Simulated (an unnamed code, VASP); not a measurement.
**Cu (S5(310) boundary in fcc Cu) in two plane-wave programs**

One calculation is typed for both programs; each brings its own data sets. How far apart do they land? Of the first pair: The structure shown is the start of the unnamed-code relaxation below; VASP solves that cell, so the two are compared at the walk's first step.

Calculated with the unnamed code; plane waves, with VASP 6.6.1 beside it; PBE.

### Step 1. Starting point

The cell holds 33 atoms: 33 Cu. Its edges and angles: a = 5.716 Å, b = 3.615 Å, c = 29.862 Å, α = 90.0°, β = 90.0°, γ = 90.0°. It derives from Cu. As first built, before any earlier steps moved the atoms or strained the cell (in the runner's words): plane [3, 1, 0]; removed 2; opened 0. Vacuum lies along c.

### Step 2. The unnamed code: relaxation, PBE

The unnamed code runs on its PAW soft_1 files.

The two programs are compared at the cell with which this relaxation starts, whose forces are those of its first step.

The input, input.yaml:

```yaml
crystal:
  lattice:
    - [5.7157536252, 0.0, 0.0]
    - [0.0, 3.61496, 0.0]
    - [0.0, 0.0, 29.8619869625]
  atoms:
    - { symbol: Cu, position: [0.2000000001, 0.0, 0.1674369494] }
    - { symbol: Cu, position: [0.9000000001, 0.5, 0.1865775164] }
    - { symbol: Cu, position: [0.6000000001, 0.0, 0.2057180834] }
    - { symbol: Cu, position: [0.3000000001, 0.5, 0.2248586504] }
    - { symbol: Cu, position: [1.0e-10, 0.0, 0.2439992174] }
    - { symbol: Cu, position: [0.7000000001, 0.5, 0.2631397844] }
    - { symbol: Cu, position: [0.4000000001, 0.0, 0.2822803515] }
    - { symbol: Cu, position: [0.1, 0.5, 0.3014209185] }
    - { symbol: Cu, position: [0.8, 0.0, 0.3205614855] }
    - { symbol: Cu, position: [0.5, 0.5, 0.3397020525] }
    - { symbol: Cu, position: [0.2, 0.0, 0.3588426195] }
    - { symbol: Cu, position: [0.9, 0.5, 0.3779831865] }
    - { symbol: Cu, position: [0.6, 0.0, 0.3971237535] }
    - { symbol: Cu, position: [0.3, 0.5, 0.4162643205] }
    - { symbol: Cu, position: [0.0, 0.0, 0.4354048875] }
    - { symbol: Cu, position: [0.6, 0.0, 0.4736860216] }
    - { symbol: Cu, position: [0.9, 0.5, 0.4928265886] }
    - { symbol: Cu, position: [0.2, 0.0, 0.5119671556] }
    - { symbol: Cu, position: [0.5, 0.5, 0.5311077226] }
    - { symbol: Cu, position: [0.8, 0.0, 0.5502482896] }
    - { symbol: Cu, position: [0.1, 0.5, 0.5693888566] }
    - { symbol: Cu, position: [0.4000000001, 0.0, 0.5885294236] }
    - { symbol: Cu, position: [0.7000000001, 0.5, 0.6076699906] }
    - { symbol: Cu, position: [1.0e-10, 0.0, 0.6268105576] }
    - { symbol: Cu, position: [0.3000000001, 0.5, 0.6459511246] }
    - { symbol: Cu, position: [0.6000000001, 0.0, 0.6650916917] }
    - { symbol: Cu, position: [0.9000000001, 0.5, 0.6842322587] }
    - { symbol: Cu, position: [0.2000000001, 0.0, 0.7033728257] }
    - { symbol: Cu, position: [0.5000000001, 0.5, 0.7225133927] }
    - { symbol: Cu, position: [0.8000000001, 0.0, 0.7416539597] }
    - { symbol: Cu, position: [0.1000000001, 0.5, 0.7607945267] }
    - { symbol: Cu, position: [0.4000000001, 0.0, 0.7799350937] }
    - { symbol: Cu, position: [0.7000000001, 0.5, 0.7990756607] }
kpoints:
  mp_grid: { grid: [4, 7, 1] }
hamiltonian:
  xc: pbe
  pseudopotentials: { kind: paw, paw: { folder: soft_1 } }
scf:
  occupations: { method: fermi_dirac, width: 0.1 }
relax:
  f_tol: 0.03
  max_steps: 80
  constraints: [{ sites: [0, 1, 2, 3, 4, 5] }]
```

On the command line:

```
dft run input.yaml --threads 4 --pin off --max-ram 15360MiB --backend cpu --events-out ev --progress --plain --runs-dir out
```

Numbers of over 12 decimals in the logs are rounded to 6 here.

The log of the run:

```text
Engine: dft, aarch64-unknown-linux-gnu
Pseudopotentials: kind: paw
Pseudopotential: Cu, paw, valence charge 19, recommended cutoff 420 eV (normal), soft_1/Cu.paw
Functional definition: PBE
  parameter kappa = 0.804
  parameter beta = 0.066725
  exchange = pbe_x(kappa = kappa, mu = beta*pi^2/3)
  correlation = pbe_c(beta = beta)
Crystal: 33 atoms, lattice volume = 617.015 Å³
Basis set: ecut = 420 eV, 12021 PW (Γ), exchange–correlation on 80×50×400 points (8 copies of the dense FFT grid, shifted against one another)
Bands: 377, of which v1, the nominal top of the filled ones, is band 314 counted from 1 (313 counted from 0)
Symmetry: 2 space group operations
Space group: Pm (ITA 6), of the structure as read, at distance tolerance 8.5e-5 Å
k-points: 12 of 28 (time reversal used)
Non-local potential: Cu, projectors of the file, l = 0: 3, l = 1: 2, l = 2: 3, l = 3: 1
PAW form: soft (Blöchl's): semilocal exchange-correlation on the pseudo side does not see the compensation charge
PAW one-centre angular grid: Cu, 590 points (default); XC on 64 Gauss nodes
Initial density: superposition of atomic densities (neutral atoms: chi_scale 0, normalization atom)
Initial wavefunctions: pseudopotential atomic-orbital guess
Functional: x = pbe(κ = 0.804, μ = 0.219515), c = pbe(β = 0.066725)
SCF iter   1: F=—  HF=-218653.321530 eV  |F-HF|=—  |Δ(HF+E_count)|=         —  Δρ=2.05e-1  dr2=1.57e2  ethr=3.10e-3  ⟨swp⟩=5.8  Hψ=16574  notcnv=0  defer=170
preconditioner: auto → LDOS  [metal: Δε(μ)=0.015 eV  Ē_g=8.145 eV  σ=0.100 eV  W_gap=0.04  n_scr=212 (ndim 8)  ℏωp=28.5 eV  f_vac=0.327  D(μ)=14.07/eV (n_scr^D=70)  β→1.0]
SCF iter   2: F=—  HF=-218850.445206 eV  |F-HF|=—  |Δ(HF+E_count)|=    1.97e2  Δρ=4.40e-1  dr2=6.93e2  ethr=3.10e-3  ⟨swp⟩=4.0  Hψ=13565  notcnv=0  defer=510  recentre
SCF iter   3: F=—  HF=-218627.251722 eV  |F-HF|=—  |Δ(HF+E_count)|=    2.23e2  Δρ=4.66e-2  dr2=8.74e0  ethr=3.10e-3  ⟨swp⟩=4.0  Hψ=11834  notcnv=0  defer=538
SCF iter   4: F=—  HF=-218625.790938 eV  |F-HF|=—  |Δ(HF+E_count)|=    1.46e0  Δρ=1.93e-2  dr2=1.36e0  ethr=1.39e-3  ⟨swp⟩=2.2  Hψ=7445  notcnv=0  defer=528
SCF iter   5: F=—  HF=-218625.563660 eV  |F-HF|=—  |Δ(HF+E_count)|=   2.27e-1  Δρ=4.24e-3  dr2=5.35e-2  ethr=2.17e-4  ⟨swp⟩=2.0  Hψ=7776  notcnv=0  defer=535
SCF iter   6: F=—  HF=-218625.584487 eV  |F-HF|=—  |Δ(HF+E_count)|=   2.08e-2  Δρ=1.88e-3  dr2=1.55e-2  ethr=8.53e-6  ⟨swp⟩=2.0  Hψ=6381  notcnv=0  defer=535
SCF iter   7: F=—  HF=-218625.587247 eV  |F-HF|=—  |Δ(HF+E_count)|=   2.76e-3  Δρ=1.08e-3  dr2=4.56e-3  ethr=2.47e-6  ⟨swp⟩=2.0  Hψ=6154  notcnv=0  defer=535
SCF iter   8: F=—  HF=-218625.587410 eV  |F-HF|=—  |Δ(HF+E_count)|=   1.63e-4  Δρ=3.67e-4  dr2=7.54e-4  ethr=7.28e-7  ⟨swp⟩=2.0  Hψ=6208  notcnv=0  defer=535
SCF iter   9: F=—  HF=-218625.587380 eV  |F-HF|=—  |Δ(HF+E_count)|=   2.97e-5  Δρ=1.28e-4  dr2=1.11e-4  ethr=1.20e-7  ⟨swp⟩=2.0  Hψ=6204  notcnv=0  defer=535
SCF iter  10: F=-218625.587416 eV  HF=-218625.587407 eV  |F-HF|=8.87e-6  |Δ(HF+E_count)|=   2.73e-5  Δρ=5.12e-5  dr2=1.59e-5  ethr=3.59e-9  ⟨swp⟩=3.0  Hψ=16598  notcnv=0
SCF 1 converged in 10 iterations: F = -218625.587416 eV  dr2 = 1.59e-5
  greatest PAW one-centre occupation: 1.000 electrons in one spin orbital (limit 2), on the Cu atom at site 0 (counted from 0), in its partial waves of l = 0
relax step   1: F+E_penalty+E_count = -218625.58741633 eV  Δ(F+E_penalty+E_count) = +0.000e0 eV  max|allowed force component| = 7.527e-1 eV/Å  Δτ_max = 0.0000 Å  (10 SCF iters, dr2 threshold 2.25e-5 eV, accepted)
[...]
relax step   3: F+E_penalty+E_count = -218625.89159413 eV  Δ(F+E_penalty+E_count) = -1.618e-1 eV  max|allowed force component| = 2.552e-1 eV/Å  Δτ_max = 0.2000 Å  (9 SCF iters, dr2 threshold 1.87e-5 eV, accepted)
[...]
relax step   4: F+E_penalty+E_count = -218625.93169672 eV  Δ(F+E_penalty+E_count) = -4.010e-2 eV  max|allowed force component| = 2.486e-2 eV/Å  Δτ_max = 0.2000 Å  (9 SCF iters, dr2 threshold 1.42e-5 eV, accepted)
[...]
relax step   5: F+E_penalty+E_count = -218625.93169861 eV  Δ(F+E_penalty+E_count) = -1.898e-6 eV  max|allowed force component| = 2.488e-2 eV/Å  Δτ_max = 0.0000 Å  (5 SCF iters, accepted)
SCF converged after 5 iterations
Free energy (F): -218625.931699 eV
Harris-Foulkes:  -218625.931699 eV  (|F-HF|=4.31e-9)
Internal energy: -218625.625032 eV  (E = F + TS)
E sigma→0 (E₀):  -218625.778365 eV
Entropy (-TS):   -0.306666 eV (-9.293 meV/atom)
Fermi energy:    8.732481 eV
--- Per-component energies (eV) ---
  E_band       = -16801.927132
  E_kinetic    = 8622.778131
  E_local      = -1181144.457220  (includes V_loc(G=0)·N_el)
  E_nonlocal   = 29410.726863
  E_hartree    = 576878.953105
  E_xc         = -2260.589262
  E_vxc        = -2917.690539  (∫ρ·V_xc dr)
  E_paw        = -59929.776975  (= ΣΔE_a)
  E_vpaw       = -24531.200778  (= ΣTr[D̂ρ^β])
  E_aug_tail   = 0.032348  (compensation charges beyond the density's cutoff)
  E_ewald      = 409796.707979
  E_smearing   = -0.306666  (= −TS)
  E_closure    = -0.000000  (closes the sum)
  Σ components = -218625.931699   (vs F -218625.931699, Δ=0.00e0)
--- Forces (eV/Å), atoms counted from 1 ---
  atom   1  Cu    -0.11423990     0.00000000     0.53614173
  atom   2  Cu     0.06491455     0.00000000     0.14990853
  atom   3  Cu    -0.03219441     0.00000000    -0.04739376
  atom   4  Cu     0.10538288     0.00000000    -0.34403153
  atom   5  Cu     0.00628053     0.00000000    -0.22488300
  atom   6  Cu    -0.04282997     0.00000000    -0.02992355
  atom   7  Cu    -0.00073157     0.00000000     0.00422526
  atom   8  Cu     0.00173298     0.00000000    -0.00030562
  atom   9  Cu     0.00606665     0.00000000    -0.00182668
  atom  10  Cu     0.00200521     0.00000000    -0.01014915
  atom  11  Cu    -0.00106112     0.00000000    -0.00695171
  atom  12  Cu     0.00047575     0.00000000    -0.00192404
  atom  13  Cu    -0.00245525     0.00000000    -0.01038473
  atom  14  Cu     0.00165522     0.00000000     0.01774727
  atom  15  Cu     0.00401784     0.00000000     0.00671468
  atom  16  Cu     0.00343483     0.00000000     0.01295927
  atom  17  Cu     0.00168355     0.00000000    -0.00457755
  atom  18  Cu     0.00017191     0.00000000    -0.02487838
  atom  19  Cu    -0.00513694     0.00000000    -0.00803500
  atom  20  Cu     0.00430309     0.00000000     0.00842617
  atom  21  Cu    -0.00179934     0.00000000     0.00674737
  atom  22  Cu     0.00188167     0.00000000     0.00124988
  atom  23  Cu     0.00095174     0.00000000    -0.00267974
  atom  24  Cu     0.00035613     0.00000000    -0.00694359
  atom  25  Cu     0.00135663     0.00000000    -0.00283717
  atom  26  Cu     0.00118313     0.00000000     0.00050529
  atom  27  Cu     0.00030932     0.00000000    -0.00041091
  atom  28  Cu    -0.00424226     0.00000000     0.00258203
  atom  29  Cu    -0.00386933     0.00000000    -0.01666378
  atom  30  Cu     0.00564916     0.00000000    -0.01399073
  atom  31  Cu     0.00205940     0.00000000     0.00296708
  atom  32  Cu    -0.00916644     0.00000000    -0.00320826
  atom  33  Cu     0.00185136     0.00000000     0.01181926
  max |Σ_I F_I| component: 5.08e-6 eV/Å
--- Relaxed structure (5 steps of the walk, 5 accepted, 0 SCFs on fresh bases) ---
  F+E_penalty+E_count = -218625.93169861 eV   max|allowed force component| = 2.488e-2 eV/Å
  atoms:
    - { symbol: Cu, position: [0.200000, 0.0, 0.1674369494] }
    - { symbol: Cu, position: [0.9000000001, 0.5, 0.186578] }
    - { symbol: Cu, position: [0.6000000001, 0.0, 0.205718] }
    - { symbol: Cu, position: [0.3000000001, 0.5, 0.224859] }
    - { symbol: Cu, position: [9.999999999999999e-11, 0.0, 0.243999] }
    - { symbol: Cu, position: [0.700000, 0.5, 0.263140] }
    - { symbol: Cu, position: [0.400366, 0.0, 0.283334] }
    - { symbol: Cu, position: [0.103363, 0.5, 0.302458] }
    - { symbol: Cu, position: [0.807785, 0.0, 0.320623] }
    - { symbol: Cu, position: [0.501953, 0.5, 0.340814] }
    - { symbol: Cu, position: [0.208454, 0.0, 0.361805] }
    - { symbol: Cu, position: [0.909233, 0.5, 0.379820] }
    - { symbol: Cu, position: [0.605380, 0.0, 0.394031] }
    - { symbol: Cu, position: [0.323925, 0.5, 0.431473] }
    - { symbol: Cu, position: [-0.00163051, 0.0, 0.433653] }
    - { symbol: Cu, position: [0.596299, 0.0, 0.472174] }
    - { symbol: Cu, position: [0.902144, 0.5, 0.486756] }
    - { symbol: Cu, position: [0.202242, 0.0, 0.505819] }
    - { symbol: Cu, position: [0.495686, 0.5, 0.525850] }
    - { symbol: Cu, position: [0.801925, 0.0, 0.545727] }
    - { symbol: Cu, position: [0.099154, 0.5, 0.564456] }
    - { symbol: Cu, position: [0.397791, 0.0, 0.583804] }
    - { symbol: Cu, position: [0.696570, 0.5, 0.603346] }
    - { symbol: Cu, position: [-0.00417909, 0.0, 0.622747] }
    - { symbol: Cu, position: [0.293988, 0.5, 0.641992] }
    - { symbol: Cu, position: [0.593295, 0.0, 0.661447] }
    - { symbol: Cu, position: [0.890630, 0.5, 0.680844] }
    - { symbol: Cu, position: [0.188189, 0.0, 0.699958] }
    - { symbol: Cu, position: [0.488759, 0.5, 0.718939] }
    - { symbol: Cu, position: [0.798113, 0.0, 0.740205] }
    - { symbol: Cu, position: [0.092712, 0.5, 0.758543] }
    - { symbol: Cu, position: [0.391085, 0.0, 0.774868] }
    - { symbol: Cu, position: [0.683309, 0.5, 0.792084] }
```

The job ended after 10 min (4 threads of Arm Neoverse V2, shared host; peak memory 5 GiB).

Reading the cycles: dr2 is the Hartree energy of the density residual (eV), the measure of convergence; HF is the Harris–Foulkes estimate of the energy, which meets the free energy F at convergence.

### Step 3. VASP: single point, PBE, start cell, pair 1

The same cell, functional, mesh and smearing now go to VASP, with its own data sets.

Lines of VASP's logs that name or quote its potential files are left out.

The input, INCAR:

```
SYSTEM = Cu
PREC = Accurate
ENCUT = 520
EDIFF = 1E-06
NELM = 120
ISMEAR = -1
SIGMA = 0.1
LREAL = Auto
ALGO = Normal
GGA = PE
NBANDS = 212
LASPH = .TRUE.
LORBIT = 11
LWAVE = .FALSE.
LCHARG = .FALSE.
ISIF = 2
GGA_COMPAT = .FALSE.
KPAR = 4
```

The input, POSCAR:

```
Cu
1.0
    5.7157536252      0.0000000000      0.0000000000
    0.0000000000      3.6149600000      0.0000000000
    0.0000000000      0.0000000000     29.8619869625
Cu
33
Direct
    0.2000000481      0.0000000000      0.1674369494
    0.8999999540      0.5000000000      0.1865775043
    0.5999999694      0.0000000000      0.2057180926
    0.2999999847      0.5000000000      0.2248586475
    0.0000000000      0.0000000000      0.2439992024
    0.7000000809      0.5000000000      0.2631397907
    0.3999999213      0.0000000000      0.2822803456
    0.0999999366      0.5000000000      0.3014209340
    0.8000000175      0.0000000000      0.3205614888
    0.5000000328      0.5000000000      0.3397020437
    0.2000000481      0.0000000000      0.3588426321
    0.8999999540      0.5000000000      0.3779831869
    0.5999999694      0.0000000000      0.3971237418
    0.2999999847      0.5000000000      0.4162643302
    0.0000000000      0.0000000000      0.4354048850
    0.5999999694      0.0000000000      0.4736860283
    0.8999999540      0.5000000000      0.4928265831
    0.2000000481      0.0000000000      0.5119671715
    0.5000000328      0.5000000000      0.5311077264
    0.8000000175      0.0000000000      0.5502482812
    0.0999999366      0.5000000000      0.5693888696
    0.3999999213      0.0000000000      0.5885294245
    0.7000000809      0.5000000000      0.6076699793
    0.0000000000      0.0000000000      0.6268105677
    0.2999999847      0.5000000000      0.6459511225
    0.5999999694      0.0000000000      0.6650916774
    0.8999999540      0.5000000000      0.6842322658
    0.2000000481      0.0000000000      0.7033728206
    0.5000000328      0.5000000000      0.7225134090
    0.8000000175      0.0000000000      0.7416539639
    0.0999999366      0.5000000000      0.7607945187
    0.3999999213      0.0000000000      0.7799351071
    0.7000000809      0.5000000000      0.7990756620
```

The input, KPOINTS:

```
Automatic mesh
0
Gamma
4 7 1
0 0 0
```

Potentials, in the order of the species: Cu (PBE family, release 64).

On the command line:

```
mpirun -np 4 vasp_std
```

The log of the run:

```text
[banner, memory and clock lines left out]
running    4 mpi-ranks, on    1 nodes
[...]
LDA part: xc-table for (Slater+PW92), standard interpolation
 POSCAR, INCAR and KPOINTS ok, starting setup
[...]
entering main loop
       N       E                     dE             d eps       ncg     rms          rms(c)
DAV:   1     0.391886550284E+04    0.39189E+04   -0.15295E+05  5104   0.269E+03
DAV:   2     0.578659152754E+03   -0.33402E+04   -0.32484E+04  5088   0.601E+02
DAV:   3    -0.916976122705E+02   -0.67036E+03   -0.62618E+03  5088   0.282E+02
DAV:   4    -0.143537067554E+03   -0.51839E+02   -0.48844E+02  5416   0.105E+02
[...]
DAV:  31    -0.117705215069E+03   -0.50280E-05   -0.11539E-06  3232   0.115E-02    0.114E-03
DAV:  32    -0.117705216395E+03   -0.13261E-05   -0.29303E-07  3128   0.419E-03    0.852E-04
DAV:  33    -0.117705217161E+03   -0.76580E-06   -0.17861E-07  3140   0.391E-03
   1 F= -.11770522E+03 E0= -.11755822E+03  d E =-.293993E+00
```

From OUTCAR (step 3):

```text
  Total       -4.4493687     -4.0333198     -0.0029337      0.0000000      0.0000000     -0.2640356
  in kB      -11.5534924    -10.4731553     -0.0076179      0.0000000      0.0000000     -0.6856103
  external PRESSURE =      -7.3447552 kB  Pullay stress =       0.0000000 kB

 POSITION                                       TOTAL-FORCE (eV/Angst)
 -----------------------------------------------------------------------------------
      1.14315      0.00000      5.00000        -0.104129      0.000000      0.490387
      5.14418      1.80748      5.57158         0.055782      0.000000      0.123022
      3.42945      0.00000      6.14315        -0.009546      0.000000     -0.122183
      1.71473      1.80748      6.71473         0.102395      0.000000     -0.433554
      0.00000      0.00000      7.28630        -0.049635      0.000000     -0.268662
      4.00103      1.80748      7.85788        -0.069288      0.000000     -0.105396
      2.28630      0.00000      8.42945        -0.037778      0.000000      0.008215
      0.57158      1.80748      9.00103        -0.006719      0.000000      0.004221
      4.57260      0.00000      9.57260         0.007588      0.000000     -0.005164
      2.85788      1.80748     10.14418         0.035410      0.000000      0.028934
      1.14315      0.00000     10.71575         0.043186      0.000000      0.161990
      5.14418      1.80748     11.28733        -0.072528      0.000000      0.252331
      3.42945      0.00000     11.85890         0.037045      0.000000     -0.750943
      1.71473      1.80748     12.43048         0.239156      0.000000      0.665951
[...]
-----------------------------------------------------------------------------------
    total drift:                                0.001254     -0.000000     -0.001587

  FREE ENERGIE OF THE ION-ELECTRON SYSTEM (eV)
  ---------------------------------------------------
  free  energy   TOTEN  =      -117.7052171606 eV

  energy  without entropy=     -117.4112242041  energy(sigma->0) =     -117.55822068

[... 3 further parts left out ...]
[key lines of the parts left out:]
E-fermi :   3.2144
```

This run has no spin polarisation. Its electron count is odd, so without a moment it is a metal by construction.

### Step 4. Comparison

Known differences besides the potentials themselves: the data sets hold 627 valence electrons in the unnamed code (on its PAW soft_1 files) and 363 in VASP; the cutoff is 420 eV in the unnamed code and 520 eV in VASP (PREC = Accurate, projectors in real space). Total energies have different zeros and are not compared.

Forces on 8 of the 33 atoms, those with the largest forces and the largest differences (eV/Å; atoms numbered as in POSCAR):

| atom | unnamed code x, y, z | VASP x, y, z |
| --- | --- | --- |
| Cu1 | -0.110, 0.000, 0.530 | -0.104, 0.000, 0.490 |
| Cu2 | 0.065, 0.000, 0.152 | 0.056, 0.000, 0.123 |
| Cu4 | 0.102, 0.000, -0.432 | 0.102, 0.000, -0.434 |
| Cu13 | 0.038, 0.000, -0.753 | 0.037, 0.000, -0.751 |
| Cu14 | 0.235, 0.000, 0.650 | 0.239, 0.000, 0.666 |
| Cu16 | -0.264, 0.000, 0.586 | -0.270, 0.000, 0.581 |
| Cu30 | 0.101, 0.000, 0.427 | 0.101, 0.000, 0.428 |
| Cu33 | -0.124, 0.000, -0.517 | -0.119, 0.000, -0.477 |

The forces differ by 8.1 meV/Å r.m.s., which is 4.6 % of the r.m.s. force of 0.177 eV/Å (both taken over all components).

### Step 5. The unnamed code: relaxation, PBE

This run makes the geometry at which the two programs are then compared.

The structure compared here is the end of the unnamed-code relaxation.

This is the run of step 2 again, met here at its other cell.

(Part 1 of 2 ends here.)

[Lines on the potential files, build, host, timing and source positions are cut from VASP's logs without a mark.]

[Logs are printed without paths, hosts, clocks, repeated set-up lines and the standing remarks that a program may print on its own settings, such as how far it seeks lower states.]

[Hosts, paths, dates, database ids (printed as entryN), source tags and the programs' standing remarks are cut or masked in the printed files.]

[VASP runs that did not converge can be left out without a line of their own.]
